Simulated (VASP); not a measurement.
Input of a VASP 6.6.1 run:

INCAR

```
  PREC = Accurate
  ENCUT = 520
  EDIFF = 1E-7
  ISMEAR = 0
  SIGMA = 0.05
  LREAL = F
  LASPH = T
  NELM = 60
  ALGO = Normal
  ISIF = 2
  LWAVE = F
  LCHARG = T
  GGA = PE
  LVHAR = T
  KPAR = 8
```

KPOINTS

```
regular mesh
0
Gamma
  6 5 2
```

Contents of POSCAR:

```
AlInSbAs
1.0
    4.3459368256      0.0000000000      0.0000000000
    0.0000000000      6.1460828000      0.0000000000
    0.0000000000      0.0000000000     17.3846693357
Al Sb In As
4 4 4 4
Direct
    0.0000000000      0.0000000000      0.0000000000
    0.5000000000      0.5000000000      0.1267431112
    0.0000000000      0.0000000000      0.2534862225
    0.5000000000      0.5000000000      0.3802293337
    0.0000000000      0.2500000000      0.1267431112
    0.5000000000      0.7500000000      0.0000000000
    0.0000000000      0.2500000000      0.3802293337
    0.5000000000      0.7500000000      0.2534862225
    0.0000000000      0.0000000000      0.5069724449
    0.5000000000      0.5000000000      0.6302293337
    0.0000000000      0.0000000000      0.7534862225
    0.5000000000      0.5000000000      0.8767431112
    0.0000000000      0.2500000000      0.6302293337
    0.5000000000      0.7500000000      0.5069724449
    0.0000000000      0.2500000000      0.8767431112
    0.5000000000      0.7500000000      0.7534862225
```

Potentials or basis: VASP PAW PBE potentials, release 64 (Al, Sb, In_d, As).

Launch:

```console
$ cat potpaw_PBE.64/Al/POTCAR potpaw_PBE.64/Sb/POTCAR potpaw_PBE.64/In_d/POTCAR potpaw_PBE.64/As/POTCAR > POTCAR
$ mpirun -np 8 vasp_std > vasp.out
```

Question: Predict the pressure.

Answer: 1.8 GPa.

Question: What does it give for the largest force?

Answer: 1.470 eV/Å.

Forces on the atoms (eV/Å):
```
Al   0.000  0.618 -0.630
Al   0.000  0.114  0.020
Al   0.000  0.118 -0.011
Al   0.000  0.646  0.737
Sb   0.000 -0.101 -0.019
Sb   0.000  0.790  1.239
Sb   0.000  0.548 -0.862
Sb   0.000 -0.088  0.034
In   0.000 -0.661  0.702
In   0.000 -0.106 -0.025
In   0.000 -0.111  0.013
In   0.000 -0.887 -1.034
As   0.000  0.083  0.021
As   0.000 -0.535 -0.902
As   0.000 -0.496  0.755
As   0.000  0.068 -0.038
```

Run time: the VASP run behind this (16 atoms in its input) took 3.3 min on 8 MPI ranks of Intel Xeon Platinum 8488C (Sapphire Rapids). The host was shared with other jobs.
